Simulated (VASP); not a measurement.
## Gap, carriers and strain in Be2Sn (Fm-3m)

Wanted: where the band edges of Be2Sn lie, how heavy the carriers are and how strain moves the gap. The cell is generated by rule, not measured, and may not be a known phase.

Main program and level: VASP 6.6.1; PBEsol; plane waves and PAW (Sn_d, Be), in the first sound run; inputs show where later runs differ.

This is a report of a sequence of runs, with most program output left out.

The structure was built from a prototype and need not be the compound's stable phase.

### 1. The structure

It takes space group Fm-3m (No. 225, cubic). The conventional cell has a = 5.661 Å, b = 5.661 Å, c = 5.661 Å, α = 90.00°, β = 90.00°, γ = 90.00°. Sn has 8 Be at 2.45 Å nearest. Nearest to Be lie 4 Sn at 2.45 Å. Farther neighbours are not listed.

Coordinates:

```
Sn Be
1.0
     0.00000    2.83063    2.83063
     2.83063    0.00000    2.83063
     2.83063    2.83063    0.00000
Sn Be
1 2
Direct
  0.00000 0.00000 0.00000
  0.25000 0.25000 0.25000
  0.75000 0.75000 0.75000
```

### 2. Relaxation of the atoms

The cell is kept as given; the atoms are relaxed first, so that no residual force shifts the band edges.

Contents of INCAR:

```
SYSTEM = Be2Sn
PREC = Accurate
ENCUT = 400
EDIFF = 1E-06
NELM = 100
ISMEAR = 0
SIGMA = 0.02
LREAL = .FALSE.
ALGO = Normal
GGA = PS
NBANDS = 15
LORBIT = 11
LWAVE = .FALSE.
LCHARG = .FALSE.
KPAR = 4
IBRION = 2
NSW = 40
ISIF = 2
EDIFFG = -0.005
```

Contents of POSCAR:

```
Be2Sn
1.0
    0.0000000000      2.8306300000      2.8306300000
    2.8306300000      0.0000000000      2.8306300000
    2.8306300000      2.8306300000      0.0000000000
Sn Be
1 2
Direct
    0.0000000000      0.0000000000      0.0000000000
    0.2500000000      0.2500000000      0.2500000000
    0.7500000000      0.7500000000      0.7500000000
```

Contents of KPOINTS:

```
Automatic mesh
0
Gamma
8 8 8
0 0 0
```

The projector-augmented-wave data sets are Sn_d and Be (PBE family, release 64).

Run with:

```console
mpirun -np 4 vasp_std
```

It took 2.8 s on 4 MPI ranks of AMD EPYC 9R45, shared host; peak memory 0.51 GiB.

The PAW data sets were made with PBE, which is usual practice but a small mismatch for other functionals. The run keeps the 48 symmetry operations of its start, so it cannot find a distortion of lower symmetry.

The forces vanish from the start, and no atom moves.

Numbers from this step:

* SCF cycles: 11
* electrons: 18
* bands: 15
* irreducible k-points: 29
* symmetry operations: 48
* free energy (TOTEN): -10.68 eV
* energy at zero smearing: -10.68 eV
* Fermi energy: 7.639 eV
* pressure: 4.399 GPa
* metallic: yes

### 3. Bands on a dense mesh

A dense even mesh and a path are solved together, since either alone can miss a band edge.

Edit INCAR of step 2 so:

```diff
@@ -10,3 +10,3 @@
 GGA = PS
-NBANDS = 15
+NBANDS = 22
 LORBIT = 11
@@ -15,5 +15,2 @@
 KPAR = 4
-IBRION = 2
-NSW = 40
 ISIF = 2
-EDIFFG = -0.005
```

POSCAR is that of step 2.

Contents of KPOINTS:

```
Automatic mesh
0
Gamma
12 12 12
0 0 0
```

Contents of KPOINTS_OPT:

```
Line mode
24
Line-mode
Reciprocal
  0.00000000   0.00000000   0.00000000 GAMMA
  0.50000000   0.00000000   0.50000000 X

  0.50000000   0.00000000   0.50000000 X
  0.50000000   0.25000000   0.75000000 W

  0.50000000   0.25000000   0.75000000 W
  0.37500000   0.37500000   0.75000000 K

  0.37500000   0.37500000   0.75000000 K
  0.00000000   0.00000000   0.00000000 GAMMA

  0.00000000   0.00000000   0.00000000 GAMMA
  0.50000000   0.50000000   0.50000000 L

  0.50000000   0.50000000   0.50000000 L
  0.62500000   0.25000000   0.62500000 U

  0.62500000   0.25000000   0.62500000 U
  0.50000000   0.25000000   0.75000000 W

  0.50000000   0.25000000   0.75000000 W
  0.50000000   0.50000000   0.50000000 L

  0.50000000   0.50000000   0.50000000 L
  0.37500000   0.37500000   0.75000000 K

  0.62500000   0.25000000   0.62500000 U
  0.50000000   0.00000000   0.50000000 X
```

Run with:

```console
mpirun -np 4 vasp_std
```

It took 20 s on 4 MPI ranks; peak memory 0.74 GiB.

This step gave:

```yaml
bands: 22
irreducible_k_points: 72
fermi_energy: 7.631 eV
pressure: 4.530 GPa
```

Electronic bands along the path, in eV, zero at the Fermi level; # counts the bands kept:

| point | #1 | #2 | #3 | #4 | #5 | #6 | #7 | #8 |
| --- | --- | --- | --- | --- | --- | --- | --- | --- |
| Γ | -11.82 | 0.74 | 0.74 | 0.74 | 1.04 | 1.04 | 1.04 | 4.15 |
| 0.52 of the way | -10.72 | -2.91 | -2.67 | -2.67 | 0.04 | 1.79 | 4.93 | 4.93 |
| X | -8.63 | -6.46 | -3.82 | -3.82 | -0.34 | 0.50 | 7.05 | 7.05 |
| 0.48 of the way | -8.56 | -6.24 | -4.44 | -4.28 | 0.64 | 1.66 | 5.50 | 7.16 |
| W | -8.48 | -5.51 | -5.51 | -4.72 | 2.88 | 2.88 | 4.36 | 4.71 |
| 0.48 of the way | -8.56 | -5.84 | -5.44 | -4.04 | 1.39 | 3.61 | 4.08 | 6.22 |
| K | -8.63 | -5.96 | -5.54 | -3.25 | 0.33 | 3.40 | 5.02 | 6.25 |
| 0.48 of the way | -10.60 | -4.18 | -3.56 | -0.79 | 1.88 | 1.93 | 4.10 | 4.71 |
| Γ | -11.82 | 0.74 | 0.74 | 0.74 | 1.04 | 1.04 | 1.04 | 4.15 |
| 0.48 of the way | -11.13 | -3.83 | -0.76 | -0.76 | 2.03 | 2.03 | 2.26 | 4.50 |
| L | -9.56 | -7.15 | -1.39 | -1.39 | 1.44 | 1.44 | 2.17 | 4.15 |
| 0.48 of the way | -9.27 | -6.80 | -3.42 | -2.27 | 0.97 | 2.86 | 3.96 | 5.55 |
| U | -8.63 | -5.96 | -5.54 | -3.25 | 0.33 | 3.40 | 5.02 | 6.25 |
| 0.52 of the way | -8.56 | -5.84 | -5.44 | -4.04 | 1.39 | 3.61 | 4.08 | 6.22 |
| W | -8.48 | -5.51 | -5.51 | -4.72 | 2.88 | 2.88 | 4.36 | 4.71 |
| 0.48 of the way | -9.11 | -6.60 | -3.91 | -2.98 | 1.91 | 2.14 | 4.98 | 6.04 |
| L | -9.56 | -7.15 | -1.39 | -1.39 | 1.44 | 1.44 | 2.17 | 4.15 |
| 0.48 of the way | -9.27 | -6.80 | -3.42 | -2.27 | 0.97 | 2.86 | 3.96 | 5.55 |
| K | -8.63 | -5.96 | -5.54 | -3.25 | 0.33 | 3.40 | 5.02 | 6.25 |
| jump to U | -8.63 | -5.96 | -5.54 | -3.25 | 0.33 | 3.40 | 5.02 | 6.25 |
| 0.48 of the way | -8.60 | -6.33 | -4.58 | -3.66 | 0.00 | 1.40 | 6.27 | 6.80 |
| X | -8.63 | -6.46 | -3.82 | -3.82 | -0.34 | 0.50 | 7.05 | 7.05 |

Of the projections kept (Sn, Be), the largest for each band there; the rest of the weight can lie on other orbitals:

```
point       #1       #2       #3       #4       #5       #6       #7       #8
    Γ  Sn 0.68  Be 0.76  Be 0.76  Be 0.76  Sn 0.84  Sn 0.84  Sn 0.84  Be 1.00
    X  Sn 0.82  Be 0.53  Sn 0.54  Sn 0.54  Be 0.77  Sn 0.75  Be 0.85  Be 0.85
    W  Sn 0.84  Be 0.52  Be 0.52  Sn 0.52  Be 0.77  Be 0.77  Sn 0.51  Sn 0.99
    K  Sn 0.82  Be 0.52  Sn 0.50  Sn 0.55  Be 0.68  Sn 0.50  Be 0.82  Be 0.81
    Γ  Sn 0.68  Be 0.76  Be 0.76  Be 0.76  Sn 0.84  Sn 0.84  Sn 0.84  Be 1.00
    L  Sn 0.77  Be 0.52  Sn 0.62  Sn 0.62  Be 0.74  Be 0.74  Be 0.55  Be 0.99
```

At 4.5 GPa the cell is away from the equilibrium volume of this level: left free, it would expand.

### 4. Bands with spin-orbit coupling

This step: PBEsol, spin-orbit coupling; plane waves and PAW (Sn_d, Be); invented cell (VASP 6.6.1).

Spin-orbit coupling can split and shift the band edges, more so for heavy elements, so the bands are solved again with spinors.

Edit INCAR of step 3 so:

```diff
@@ -10,3 +10,8 @@
 GGA = PS
-NBANDS = 22
+LNONCOLLINEAR = .TRUE.
+MAGMOM = 0 0 0 0 0 0 0 0 0
+NBANDS = 30
+GGA_COMPAT = .FALSE.
+LASPH = .TRUE.
+LSORBIT = .TRUE.
 LORBIT = 11
```

POSCAR is that of step 3.

Contents of KPOINTS:

```
Automatic mesh
0
Gamma
8 8 8
0 0 0
```

Edit KPOINTS_OPT of step 3 so:

```diff
@@ -1,3 +1,3 @@
 Line mode
-24
+16
 Line-mode
```

Run with:

```console
mpirun -np 4 vasp_ncl
```

The job ended after 42 s (4 MPI ranks; peak memory 1 GiB).

LASPH is on here and off in scalar runs of this session, so a comparison with those holds both changes.

This step gave:

```
SCF cycles              : 12
bands                   : 30
irreducible k-points    : 29
free energy (TOTEN)     : -10.74 eV
energy at zero smearing : -10.74 eV
Fermi energy            : 7.642 eV
pressure                : 4.405 GPa
```

The spin moment in the PAW sphere vanishes on all atoms.

On-site spin-orbit energy by atom:

```csv
atom,on-site spin-orbit energy (eV)
Sn1,-0.113
Be2,0.000
Be3,0.000
```

Electronic bands along the path, in eV, zero at the Fermi level; # counts the bands kept:

```
          point     #3     #4     #5     #6     #7     #8     #9    #10
              Γ   0.58   0.58   0.71   0.71   0.71   0.71   0.76   0.76
0.53 of the way  -3.12  -3.12  -2.77  -2.77  -2.64  -2.64   0.01   0.01
              X  -6.49  -6.49  -3.93  -3.93  -3.73  -3.73  -0.35  -0.35
0.47 of the way  -6.27  -6.27  -4.47  -4.47  -4.24  -4.24   0.58   0.58
              W  -5.62  -5.62  -5.44  -5.44  -4.72  -4.72   2.87   2.87
0.47 of the way  -5.87  -5.87  -5.44  -5.44  -4.07  -4.07   1.42   1.42
              K  -6.00  -6.00  -5.54  -5.54  -3.26  -3.26   0.31   0.31
0.47 of the way  -4.30  -4.30  -3.65  -3.65  -0.87  -0.87   1.82   1.82
              Γ   0.58   0.58   0.71   0.71   0.71   0.71   0.76   0.76
0.53 of the way  -4.36  -4.36  -1.03  -1.03  -0.78  -0.78   1.93   1.93
              L  -7.17  -7.17  -1.54  -1.54  -1.26  -1.26   1.41   1.41
0.47 of the way  -6.84  -6.84  -3.38  -3.38  -2.24  -2.24   0.98   0.98
              U  -6.00  -6.00  -5.54  -5.54  -3.26  -3.26   0.31   0.31
0.53 of the way  -5.87  -5.87  -5.44  -5.44  -4.07  -4.07   1.42   1.42
              W  -5.62  -5.62  -5.44  -5.44  -4.72  -4.72   2.87   2.87
0.53 of the way  -6.73  -6.73  -3.63  -3.63  -2.74  -2.74   1.79   1.79
              L  -7.17  -7.17  -1.54  -1.54  -1.26  -1.26   1.41   1.41
0.47 of the way  -6.84  -6.84  -3.38  -3.38  -2.24  -2.24   0.98   0.98
              K  -6.00  -6.00  -5.54  -5.54  -3.26  -3.26   0.31   0.31
      jump to U  -6.00  -6.00  -5.54  -5.54  -3.26  -3.26   0.31   0.31
0.47 of the way  -6.34  -6.34  -4.63  -4.63  -3.66  -3.66  -0.01  -0.01
              X  -6.49  -6.49  -3.93  -3.93  -3.73  -3.73  -0.35  -0.35
```

Of the projections kept (Sn, Be), the largest for each band there; the rest of the weight can lie on other orbitals:

```
point       #3       #4       #5       #6       #7       #8       #9      #10
    Γ  Sn 0.85  Sn 0.85  Be 0.76  Be 0.76  Be 0.76  Be 0.76  Be 0.76  Be 0.76
    X  Be 0.53  Be 0.53  Sn 0.55  Sn 0.55  Sn 0.53  Sn 0.53  Be 0.77  Be 0.77
    W  Be 0.51  Be 0.51  Be 0.52  Be 0.52  Sn 0.52  Sn 0.52  Be 0.77  Be 0.77
    K  Be 0.52  Be 0.52  Sn 0.50  Sn 0.50  Sn 0.55  Sn 0.55  Be 0.68  Be 0.68
    Γ  Sn 0.85  Sn 0.85  Be 0.76  Be 0.76  Be 0.76  Be 0.76  Be 0.76  Be 0.76
    L  Be 0.52  Be 0.52  Sn 0.63  Sn 0.63  Sn 0.61  Sn 0.61  Be 0.74  Be 0.74
```

### 5. Orbitals for bands with HSE06

This step: PBE; plane waves and PAW (Sn_d, Be); invented cell (VASP 6.6.1).

The hybrid starts from PBE orbitals, which saves many expensive cycles.

Contents of INCAR:

```
SYSTEM = Be2Sn
PREC = Accurate
ENCUT = 400
EDIFF = 1E-05
NELM = 100
ISMEAR = 0
SIGMA = 0.02
LREAL = .FALSE.
ALGO = Normal
GGA = PE
NBANDS = 15
LORBIT = 11
LWAVE = .TRUE.
LCHARG = .FALSE.
KPAR = 4
```

POSCAR is that of step 4.

Contents of KPOINTS:

```
Automatic mesh
0
Gamma
4 4 4
0 0 0
```

Run with:

```console
mpirun -np 4 vasp_std
```

Elapsed: 1.6 s, on 4 MPI ranks; peak memory 0.48 GiB; 4.3 s of CPU time.

The k-mesh is coarse for a metal.

Numbers from this step:

- SCF cycles: 11
- bands: 15
- irreducible k-points: 8
- free energy (TOTEN): -9.515 eV
- Fermi energy: 7.489 eV
- pressure: 6.389 GPa

The run ends at a pressure of 6.39 GPa.

### 6. Bands with HSE06

This step: HSE06; plane waves and PAW (Sn_d, Be); invented cell (VASP 6.6.1).

A quarter of screened exact exchange corrects much of the semilocal gap error; its cost forces a coarser mesh.

Contents of INCAR:

```
SYSTEM = Be2Sn
PREC = Accurate
ENCUT = 400
EDIFF = 1E-06
NELM = 100
ISMEAR = 0
SIGMA = 0.02
LREAL = .FALSE.
ALGO = Normal
LHFCALC = .TRUE.
AEXX = 0.25
GGA = PE
HFSCREEN = 0.2
LASPH = .TRUE.
NBANDS = 15
PRECFOCK = Fast
LORBIT = 11
LWAVE = .FALSE.
LCHARG = .FALSE.
KPAR = 4
ISIF = 2
```

POSCAR is that of step 5.

KPOINTS is that of step 5.

Edit KPOINTS_OPT of step 4 so:

```diff
@@ -1,3 +1,3 @@
 Line mode
-16
+8
 Line-mode
```

The run starts from files that an earlier step left in the folder.

Run with:

```console
mpirun -np 4 vasp_std
```

Elapsed: 2.6 min, on 4 MPI ranks; peak memory 0.91 GiB; 10 min of CPU time.

The k-mesh is coarse for exact exchange; levels may shift by about 0.1 eV on a finer one.

This step gave:

- SCF cycles: 8
- free energy (TOTEN): -10.35 eV
- Fermi energy: 7.550 eV
- pressure: 5.448 GPa

The electronic bands at the labelled points (eV, zero at the Fermi level; # counts the bands kept):

```csv
point,#1,#2,#3,#4,#5,#6,#7
Γ,1.04,1.04,1.04,1.26,1.26,1.26,4.97
0.57 of the way,-3.69,-3.18,-3.18,0.20,2.09,6.08,6.08
X,-7.28,-4.23,-4.23,-0.18,1.00,8.07,8.07
0.43 of the way,-7.07,-4.83,-4.64,0.75,2.00,6.62,8.17
W,-6.17,-6.17,-5.17,3.47,3.47,5.17,5.37
0.43 of the way,-6.53,-6.04,-4.56,2.01,4.35,4.65,6.86
K,-6.70,-6.15,-3.59,0.68,4.07,5.83,7.18
0.57 of the way,-3.69,-3.15,-0.16,1.95,2.70,4.32,5.30
Γ,1.04,1.04,1.04,1.26,1.26,1.26,4.97
0.57 of the way,-5.16,-1.01,-1.01,2.37,2.37,2.84,5.24
L,-8.00,-1.51,-1.51,1.88,1.88,2.78,4.95
0.43 of the way,-7.68,-3.44,-2.34,1.49,3.19,4.42,6.24
U,-6.70,-6.15,-3.59,0.68,4.07,5.83,7.18
0.57 of the way,-6.53,-6.04,-4.56,2.01,4.35,4.65,6.86
W,-6.17,-6.17,-5.17,3.47,3.47,5.17,5.37
0.43 of the way,-7.26,-4.63,-3.51,2.51,2.77,6.05,6.95
L,-8.00,-1.51,-1.51,1.88,1.88,2.78,4.95
0.57 of the way,-7.44,-4.36,-2.73,1.24,3.92,5.22,6.47
K,-6.70,-6.15,-3.59,0.68,4.07,5.83,7.18
jump to U,-6.70,-6.15,-3.59,0.68,4.07,5.83,7.18
0.43 of the way,-7.09,-5.20,-4.02,0.30,2.11,7.07,7.74
X,-7.28,-4.23,-4.23,-0.18,1.00,8.07,8.07
```

Of the projections kept (Sn, Be), the largest for each band there; the rest of the weight can lie on other orbitals:

```
point       #1       #2       #3       #4       #5       #6       #7
    Γ  Be 0.76  Be 0.76  Be 0.76  Sn 0.85  Sn 0.85  Sn 0.85  Be 1.00
    X  Be 0.52  Sn 0.55  Sn 0.55  Be 0.77  Sn 0.77  Be 0.85  Be 0.85
    W  Be 0.51  Be 0.51  Sn 0.53  Be 0.76  Be 0.76  Sn 0.53  Sn 0.99
    K  Be 0.52  Sn 0.51  Sn 0.56  Be 0.68  Sn 0.53  Be 0.82  Be 0.80
    Γ  Be 0.76  Be 0.76  Be 0.76  Sn 0.85  Sn 0.85  Sn 0.85  Be 1.00
    L  Be 0.51  Sn 0.63  Sn 0.63  Be 0.74  Be 0.74  Be 0.54  Be 0.99
```

### 7. What came out

```json
{"gap, PBEsol": "none", "gap with spin-orbit coupling": "none", "gap, HSE06 without spin-orbit coupling": "none"}
```

In words: At this level the bands overlap or touch. Masses were not obtained, since there is no gap at this level. The strain response was not obtained, since there is no gap at this level.

[Lines on the potential files, build, host, timing and source positions are cut from VASP's logs without a mark.]

[Logs are printed without paths, hosts, clocks, repeated set-up lines and the standing remarks that a program may print on its own settings, such as how far it seeks lower states.]

[Hosts, paths, dates, database ids (printed as entryN), source tags and the programs' standing remarks are cut or masked in the printed files.]

[In band tables of VASP the shares of atoms and orbitals are scaled to a sum of 1 inside the atoms' spheres.]
